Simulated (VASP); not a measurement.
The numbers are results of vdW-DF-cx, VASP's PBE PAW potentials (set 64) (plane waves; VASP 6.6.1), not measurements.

VASP input:

INCAR:
```
NELM  =  100
AGGAC  =  0.0
IBRION  =  2
ISIF  =  3   # ions, shape and volume
EDIFF  =  1E-6   # SCF stop (eV)
PREC  =  Accurate
ALGO  =  Normal   # blocked Davidson
LWAVE  =  .False.
GGA  =  CX
SYSTEM  =  BN
SIGMA  =  0.05   # width (eV)
LASPH  =  .True.
EDIFFG  =  -0.02
LUSE_VDW  =  .True.
ENCUT  =  520   # plane-wave cut-off (eV)
LREAL  =  .False.   # projection in real space or not
LCHARG  =  .False.
ISMEAR  =  0   # Gaussian
NSW  =  60   # most ionic steps
```

File KPOINTS:
```
Automatic mesh
0
G
9 9 3
0 0 0
```

### POSCAR
```
BN
1
    1.2520000000    -2.1685280000     0.0000000000
    1.2520000000     2.1685280000     0.0000000000
    0.0000000000     0.0000000000     6.6600000000
B N
2 2
Direct
  0.3333330000   0.6666670000   0.2500000000
  0.6666670000   0.3333330000   0.7500000000
  0.6666670000   0.3333330000   0.2500000000
  0.3333330000   0.6666670000   0.7500000000
```

POTCAR, in this order: B N (PBE.64 set). Program: vasp_std.

Output

### OUTCAR
```
 ion  position               nearest neighbor table
   1  0.333  0.667  0.250-   3 1.45   3 1.45   3 1.45
   2  0.667  0.333  0.750-   4 1.45   4 1.45   4 1.45
   3  0.667  0.333  0.250-   1 1.45   1 1.45   1 1.45
   4  0.333  0.667  0.750-   2 1.45   2 1.45   2 1.45
  LATTYP: Found a hexagonal cell.
 ALAT       =     2.5040003368
 C/A-ratio  =     2.6597440512
 Subroutine PRICEL returns:
 Original cell was already a primitive cell.
 Subroutine GETGRP returns: Found 24 space group operations
The static configuration has the point symmetry D_3d.
 The point group associated with its full space group is D_6h.
The dynamic configuration has the point symmetry D_3d.
 Subroutine INISYM returns: Found 24 space group operations
 Subroutine IBZKPT returns following result:
 Found     24 irreducible k-points:

 Following reciprocal coordinates:
            Coordinates               Weight
  0.000000  0.000000  0.000000      1.000000
  0.111111 -0.000000  0.000000      6.000000
  0.222222 -0.000000  0.000000      6.000000
  0.333333  0.000000  0.000000      6.000000
  0.444444 -0.000000  0.000000      6.000000
  0.111111  0.111111  0.000000      6.000000
  0.222222  0.111111  0.000000     12.000000
  0.333333  0.111111  0.000000     12.000000
  0.444444  0.111111  0.000000      6.000000
  0.222222  0.222222  0.000000      6.000000
  0.333333  0.222222  0.000000     12.000000
  0.333333  0.333333  0.000000      2.000000
  0.000000  0.000000  0.333333      2.000000
  0.111111 -0.000000  0.333333     12.000000
  0.222222 -0.000000  0.333333     12.000000
  0.333333  0.000000  0.333333     12.000000
  0.444444 -0.000000  0.333333     12.000000
  0.111111  0.111111  0.333333     12.000000
  0.222222  0.111111  0.333333     24.000000
  0.333333  0.111111  0.333333     24.000000
...
```

### OSZICAR
```
       N       E                     dE             d eps       ncg     rms          rms(c)
DAV:   1     0.701813024912E+02    0.70181E+02   -0.83207E+03   576   0.122E+03
DAV:   2    -0.303002265947E+02   -0.10048E+03   -0.92589E+02   848   0.268E+02
DAV:   3    -0.347625236513E+02   -0.44623E+01   -0.44320E+01   728   0.602E+01
DAV:   4    -0.348117710850E+02   -0.49247E-01   -0.49211E-01   708   0.668E+00
DAV:   5    -0.348126075371E+02   -0.83645E-03   -0.83608E-03   732   0.829E-01    0.113E+01
DAV:   6    -0.316843562538E+02    0.31283E+01   -0.81263E+00   672   0.233E+01    0.512E+00
DAV:   7    -0.314395127236E+02    0.24484E+00   -0.50060E-01   704   0.603E+00    0.314E+00
DAV:   8    -0.313679804510E+02    0.71532E-01   -0.26327E-01   704   0.393E+00    0.407E-01
DAV:   9    -0.313650239939E+02    0.29565E-02   -0.10826E-02   684   0.947E-01    0.159E-01
DAV:  10    -0.313659573353E+02   -0.93334E-03   -0.13894E-03   696   0.313E-01    0.352E-02
DAV:  11    -0.313660735270E+02   -0.11619E-03   -0.19080E-04   716   0.122E-01    0.217E-02
DAV:  12    -0.313660727414E+02    0.78558E-06   -0.38182E-05   700   0.542E-02    0.287E-03
DAV:  13    -0.313660730892E+02   -0.34773E-06   -0.10188E-06   532   0.999E-03
   1 F= -.31366073E+02 E0= -.31366073E+02  d E =-.313661E+02
       N       E                     dE             d eps       ncg     rms          rms(c)
DAV:   1    -0.313740512858E+02   -0.79785E-02   -0.90978E-01   644   0.964E+00    0.835E-01
DAV:   2    -0.313610750755E+02    0.12976E-01   -0.19948E-02   728   0.138E+00    0.402E-01
DAV:   3    -0.313577729531E+02    0.33021E-02   -0.65101E-03   692   0.633E-01    0.119E-01
DAV:   4    -0.313573414585E+02    0.43149E-03   -0.10314E-03   728   0.274E-01    0.509E-02
DAV:   5    -0.313572858734E+02    0.55585E-04   -0.18050E-04   736   0.120E-01    0.214E-02
DAV:   6    -0.313572861083E+02   -0.23492E-06   -0.13207E-05   676   0.370E-02    0.411E-03
DAV:   7    -0.313572862925E+02   -0.18417E-06   -0.63792E-07   428   0.724E-03
   2 F= -.31357286E+02 E0= -.31357286E+02  d E =0.878680E-02
       N       E                     dE             d eps       ncg     rms          rms(c)
DAV:   1    -0.313769316932E+02   -0.19646E-01   -0.37663E-01   648   0.625E+00    0.538E-01
DAV:   2    -0.313716417894E+02    0.52899E-02   -0.81940E-03   712   0.880E-01    0.258E-01
DAV:   3    -0.313702702728E+02    0.13715E-02   -0.26143E-03   688   0.403E-01    0.760E-02
DAV:   4    -0.313700975844E+02    0.17269E-03   -0.38923E-04   736   0.170E-01    0.308E-02
DAV:   5    -0.313700816353E+02    0.15949E-04   -0.62569E-05   720   0.714E-02    0.137E-02
DAV:   6    -0.313700823560E+02   -0.72069E-06   -0.49803E-06   692   0.226E-02
   3 F= -.31370082E+02 E0= -.31370082E+02  d E =-.400927E-02
       N       E                     dE             d eps       ncg     rms          rms(c)
DAV:   1    -0.313720447599E+02   -0.19631E-02   -0.41421E-02   576   0.180E+00    0.174E-01
DAV:   2    -0.313710079260E+02    0.10368E-02   -0.16360E-03   632   0.369E-01    0.715E-02
DAV:   3    -0.313707867209E+02    0.22121E-03   -0.45840E-04   696   0.169E-01    0.267E-02
DAV:   4    -0.313707597015E+02    0.27019E-04   -0.62125E-05   732   0.695E-02    0.910E-03
DAV:   5    -0.313707578671E+02    0.18344E-05   -0.11493E-05   692   0.290E-02    0.506E-03
DAV:   6    -0.313707579977E+02   -0.13050E-06   -0.91912E-07   416   0.101E-02
   4 F= -.31370758E+02 E0= -.31370758E+02  d E =-.675642E-03
       N       E                     dE             d eps       ncg     rms          rms(c)
DAV:   1    -0.313841989513E+02   -0.13441E-01   -0.37653E-01   580   0.545E+00    0.525E-01
DAV:   2    -0.313747944846E+02    0.94045E-02   -0.14933E-02   640   0.112E+00    0.216E-01
DAV:   3    -0.313727907131E+02    0.20038E-02   -0.41163E-03   696   0.508E-01    0.803E-02
DAV:   4    -0.313725453429E+02    0.24537E-03   -0.55692E-04   724   0.208E-01    0.271E-02
DAV:   5    -0.313725291019E+02    0.16241E-04   -0.99243E-05   692   0.858E-02    0.152E-02
DAV:   6    -0.313725298854E+02   -0.78352E-06   -0.88400E-06   660   0.299E-02
   5 F= -.31372530E+02 E0= -.31372530E+02  d E =-.244753E-02
       N       E                     dE             d eps       ncg     rms          rms(c)
DAV:   1    -0.314219875048E+02   -0.49458E-01   -0.15414E+00   580   0.111E+01    0.106E+00
DAV:   2    -0.313839508060E+02    0.38037E-01   -0.61125E-02   636   0.226E+00    0.438E-01
DAV:   3    -0.313758557392E+02    0.80951E-02   -0.16569E-02   692   0.102E+00    0.162E-01
DAV:   4    -0.313748622667E+02    0.99347E-03   -0.22206E-03   724   0.417E-01    0.543E-02
DAV:   5    -0.313747990726E+02    0.63194E-04   -0.38079E-04   688   0.169E-01    0.305E-02
DAV:   6    -0.313748003426E+02   -0.12700E-05   -0.33233E-05   664   0.585E-02    0.417E-03
DAV:   7    -0.313748010141E+02   -0.67155E-06   -0.14593E-06   616   0.114E-02
   6 F= -.31374801E+02 E0= -.31374801E+02  d E =-.471866E-02
       N       E                     dE             d eps       ncg     rms          rms(c)
DAV:   1    -0.315656793581E+02   -0.19088E+00   -0.64638E+00   580   0.229E+01    0.218E+00
DAV:   2    -0.314103170097E+02    0.15536E+00   -0.25552E-01   640   0.465E+00    0.902E-01
DAV:   3    -0.313772228438E+02    0.33094E-01   -0.67680E-02   676   0.208E+00    0.333E-01
DAV:   4    -0.313731626202E+02    0.40602E-02   -0.88448E-03   732   0.838E-01    0.110E-01
DAV:   5    -0.313729171087E+02    0.24551E-03   -0.14511E-03   676   0.334E-01    0.616E-02
DAV:   6    -0.313729119388E+02    0.51700E-05   -0.12141E-04   672   0.113E-01    0.875E-03
DAV:   7    -0.313729138532E+02   -0.19144E-05   -0.52758E-06   688   0.216E-02    0.204E-03
DAV:   8    -0.313729144546E+02   -0.60150E-06   -0.71640E-07   476   0.785E-03
   7 F= -.31372914E+02 E0= -.31372914E+02  d E =-.283210E-02
       N       E                     dE             d eps       ncg     rms          rms(c)
DAV:   1    -0.314795896929E+02   -0.10668E+00   -0.33379E+00   580   0.161E+01    0.155E+00
DAV:   2    -0.313958265137E+02    0.83763E-01   -0.12694E-01   640   0.336E+00    0.647E-01
DAV:   3    -0.313775357569E+02    0.18291E-01   -0.38361E-02   684   0.156E+00    0.236E-01
DAV:   4    -0.313754059736E+02    0.21298E-02   -0.50432E-03   728   0.636E-01    0.824E-02
DAV:   5    -0.313752224869E+02    0.18349E-03   -0.98657E-04   692   0.270E-01    0.435E-02
DAV:   6    -0.313752247943E+02   -0.23075E-05   -0.77206E-05   660   0.892E-02    0.564E-03
DAV:   7    -0.313752258591E+02   -0.10647E-05   -0.27262E-06   672   0.156E-02    0.183E-03
DAV:   8    -0.313752263491E+02   -0.49006E-06   -0.60468E-07   480   0.705E-03
   8 F= -.31375226E+02 E0= -.31375226E+02  d E =-.514399E-02
```

### OUTCAR
```
------------------------ aborting loop because EDIFF is reached ----------------------------------------
  FORCE on cell =-STRESS in cart. coord.  units (eV):
  Direction    XX          YY          ZZ          XY          YZ          ZX
  --------------------------------------------------------------------------------------
  Total       -0.0115708     -0.0115708     -0.0059784      0.0000000     -0.0000000      0.0000000
  in kB       -0.5284057     -0.5284059     -0.2730189      0.0000000     -0.0000000      0.0000000
  external PRESSURE =      -0.4432768 kB  Pullay stress =       0.0000000 kB
  volume of cell :       35.08
      direct lattice vectors                 reciprocal lattice vectors
     1.257094139 -2.177351313  0.000000000     0.397742686 -0.229636806 -0.000000000
     1.257094139  2.177351313  0.000000000     0.397742686  0.229636806  0.000000000
    -0.000000000 -0.000000000  6.408828139     0.000000000  0.000000000  0.156034766
  FREE ENERGIE OF THE ION-ELECTRON SYSTEM (eV)
  ---------------------------------------------------
  free  energy   TOTEN  =       -31.3752263491 eV

  energy  without entropy=      -31.3752263491  energy(sigma->0) =      -31.37522635

 reached required accuracy - stopping structural energy minimisation
```
(Selected blocks of OUTCAR.)

### CONTCAR
```
BN
   1.00000000000000
     1.2570941394834945   -2.1773513131210271    0.0000000000000000
     1.2570941394834945    2.1773513131210271    0.0000000000000000
    -0.0000000000000000   -0.0000000000000000    6.4088281387983956
  B               N
     2     2
Direct
     0.3333330000000032    0.6666669999999968    0.2500000000000000
     0.6666669999999968    0.3333330000000032    0.7500000000000000
     0.6666669999999968    0.3333330000000032    0.2500000000000000
     0.3333330000000032    0.6666669999999968    0.7500000000000000
```

Energy and stress use the plane-wave basis of the starting cell.

The compound is BN in the hex structure. This run relaxes it. Symmetry was kept, so distortions that lower it aren't found. The start is an unrelaxed cell, and this is the first pass.
